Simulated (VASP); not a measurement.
Computed with PBE GGA, VASP's PBE PAW potentials (set 64) (plane waves; VASP 6.6.1).

The input files of a VASP run:

### INCAR
```
# general
SYSTEM     = VS2
PREC       = Accurate
ENCUT      = 400
LREAL      = F
LASPH      = T

# electronic loop
EDIFF      = 1E-7
NELM       = 100
ALGO       = Normal
LMAXMIX    = 4

# smearing
ISMEAR     = -5

# functional
GGA        = PE
GGA_COMPAT = F

# spin
ISPIN      = 2

# output
LWAVE      = F
LCHARG     = T
LORBIT     = 10
```

File KPOINTS:
```
Regular mesh
0
Gamma
  12 12 6
0 0 0
```

POSCAR:
```
VS2
3.1814250
  1.0000001116   0.0000000000   0.0000000000
 -0.5000000558   0.8660254191   0.0000000000
  0.0000000000   0.0000000000   2.0554939928
V S
1 2
direct
  0.0000000000   0.0000000000   0.0000000000
  0.6666670000   0.3333330000   0.7755332392
  0.3333330000   0.6666670000   0.2244667608
```

POTCAR, in this order: V_sv S (PBE.64 set). Program: vasp_std. The INCAR's line for the spin-polarised start is left out here.

The run wrote:

### OSZICAR
```
       N       E                     dE             d eps       ncg     rms          rms(c)
DAV:   1     0.175597946219E+03    0.17560E+03   -0.11085E+04  6800   0.122E+03
DAV:   2    -0.127686738620E+02   -0.18837E+03   -0.18702E+03  7680   0.352E+02
DAV:   3    -0.233173079346E+02   -0.10549E+02   -0.10462E+02  7520   0.798E+01
DAV:   4    -0.235068780480E+02   -0.18957E+00   -0.18934E+00  8416   0.109E+01
DAV:   5    -0.235092425136E+02   -0.23645E-02   -0.23631E-02  8280   0.124E+00    0.245E+01
DAV:   6    -0.253639792087E+02   -0.18547E+01   -0.10609E+02  7944   0.677E+01    0.262E+01
DAV:   7    -0.207813735807E+02    0.45826E+01   -0.11556E+02  8456   0.733E+01    0.116E+01
DAV:   8    -0.199260624942E+02    0.85531E+00   -0.51438E+00  7400   0.170E+01    0.378E+00
DAV:   9    -0.198318651874E+02    0.94197E-01   -0.80471E-01  8320   0.601E+00    0.124E+00
DAV:  10    -0.198300883017E+02    0.17769E-02   -0.18698E-02  6528   0.109E+00    0.731E-01
DAV:  11    -0.198310488152E+02   -0.96051E-03   -0.10578E-02  7984   0.571E-01    0.228E-01
DAV:  12    -0.198317370429E+02   -0.68823E-03   -0.34633E-03  7312   0.302E-01    0.164E-01
DAV:  13    -0.198318596921E+02   -0.12265E-03   -0.31808E-03  7976   0.271E-01    0.940E-02
DAV:  14    -0.198317592529E+02    0.10044E-03   -0.96182E-04  7360   0.184E-01    0.443E-02
DAV:  15    -0.198317128805E+02    0.46372E-04   -0.67658E-05  8112   0.478E-02    0.230E-02
DAV:  16    -0.198316201406E+02    0.92740E-04   -0.97937E-05  8048   0.485E-02    0.119E-02
DAV:  17    -0.198316248230E+02   -0.46824E-05   -0.31807E-06  6664   0.167E-02    0.526E-03
DAV:  18    -0.198316265668E+02   -0.17438E-05   -0.63668E-07  7296   0.635E-03    0.287E-03
DAV:  19    -0.198316250894E+02    0.14774E-05   -0.30681E-07  4760   0.349E-03    0.127E-03
DAV:  20    -0.198316259097E+02   -0.82027E-06   -0.51015E-08  3408   0.145E-03    0.419E-04
DAV:  21    -0.198316255091E+02    0.40057E-06   -0.11198E-08  3440   0.876E-04    0.205E-04
DAV:  22    -0.198316255420E+02   -0.32917E-07   -0.24586E-09  3424   0.378E-04
   1 F= -.19831626E+02 E0= -.19831626E+02  d E =0.000000E+00  mag=     0.5135
```

**OUTCAR**
```
------------------------ aborting loop because EDIFF is reached ----------------------------------------
  FORCE on cell =-STRESS in cart. coord.  units (eV):
  Direction    XX          YY          ZZ          XY          YZ          ZX
  --------------------------------------------------------------------------------------
  Total        0.0896735      0.0896735     -0.0716529     -0.0000000      0.0000000      0.0000000
  in kB        2.5064714      2.5064709     -2.0027763     -0.0000000      0.0000000      0.0000000
  external PRESSURE =       1.0033887 kB  Pullay stress =       0.0000000 kB
  volume of cell :       57.32
      direct lattice vectors                 reciprocal lattice vectors
     3.181425355  0.000000000  0.000000000     0.314324521  0.181475364  0.000000000
    -1.590712678  2.755194919  0.000000000     0.000000000  0.362950727  0.000000000
     0.000000000  0.000000000  6.539399976     0.000000000  0.000000000  0.152919229
  FREE ENERGIE OF THE ION-ELECTRON SYSTEM (eV)
  ---------------------------------------------------
  free  energy   TOTEN  =       -19.8316255420 eV

  energy  without entropy=      -19.8316255420  energy(sigma->0) =      -19.83162554

 total charge

# of ion       s       p       d       tot
------------------------------------------
    1        2.256   6.256   3.031  11.544
    2        1.367   2.331   0.000   3.698
    3        1.367   2.331   0.000   3.698
--------------------------------------------------
tot          4.991  10.918   3.031  18.940

 magnetization (x)

# of ion       s       p       d       tot
------------------------------------------
    1        0.008   0.005   0.502   0.514
    2       -0.001  -0.026   0.000  -0.027
    3       -0.001  -0.026   0.000  -0.027
--------------------------------------------------
tot          0.006  -0.048   0.502   0.461
```
(Selected blocks of OUTCAR.)

The run has a spin-polarised start. Without a dispersion term in the relaxation, distances and binding between the weakly bound layers, chains or molecules are unreliable, and so is what depends on them. Other spin orders were not tried in this run.

The structure comes from a computed database's VS2 entry (P-3m1); how it stands against other phases isn't given here. It was relaxed first.
